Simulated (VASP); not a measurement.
A convergence study with VASP on Li (space group Im-3m): a few settings are varied, all else stays as given below, so the limit is that of these other settings.

```xyz
1
Lattice="-1.7502 1.7502 1.7502 1.7502 -1.7502 1.7502 1.7502 1.7502 -1.7502" Properties=species:S:1:pos:R:3 pbc="T T T"
Li     0.0000     0.0000     0.0000
```

All values below come from PBEsol GGA, VASP's PBE PAW potentials (set 64) (plane waves; VASP). The last row used: 400 eV cut-off, 21×21×21 Γ-centred mesh shifted by (0.5, 0.5, 0.5), Gaussian smearing of 0.10 eV, potentials Li_sv.

| setting | E (eV/atom) | pressure (GPa) | irreducible k-points |
|---|---|---|---|
| 2×2×2 mesh | -1.7804 | -2.25 | 2 |
| 3×3×3 mesh | -1.9342 | -3.50 | 4 |
| 4×4×4 mesh | -1.9568 | -3.65 | 6 |
| 5×5×5 mesh | -1.9289 | -3.69 | 10 |
| 6×6×6 mesh | -1.9971 | -3.93 | 14 |
| 7×7×7 mesh | [?] | [?] | 20 |
| 8×8×8 mesh | -1.9901 | -3.98 | 26 |
| 9×9×9 mesh | -1.9698 | -3.83 | 35 |
| 10×10×10 mesh | -1.9784 | -3.90 | 44 |
| 11×11×11 mesh | -1.9747 | -3.87 | 56 |
| 13×13×13 mesh | -1.9761 | -3.88 | 84 |
| 14×14×14 mesh | -1.9758 | -3.89 | 100 |
| 15×15×15 mesh | -1.9750 | -3.87 | 120 |
| 17×17×17 mesh | -1.9750 | -3.88 | 165 |
| 19×19×19 mesh | -1.9757 | -3.86 | 220 |
| 21×21×21 mesh | -1.9757 | -3.88 | 286 |

Question: Fill in the missing entries.

Answer: 
- 7×7×7 mesh, E (eV/atom): -1.9537
- 7×7×7 mesh, pressure (GPa): -3.76

Left out are rungs that failed or repeat a setting and relaxations that didn't move; long series are thinned to 24 rows.

The structure is a typed Li crystal (space group no. 229). The cell was not relaxed at this level. The 400 eV cut-off is low for Li_sv, so the pressures carry a large negative Pulay stress: they show convergence with the mesh, not the true pressure of this cell.
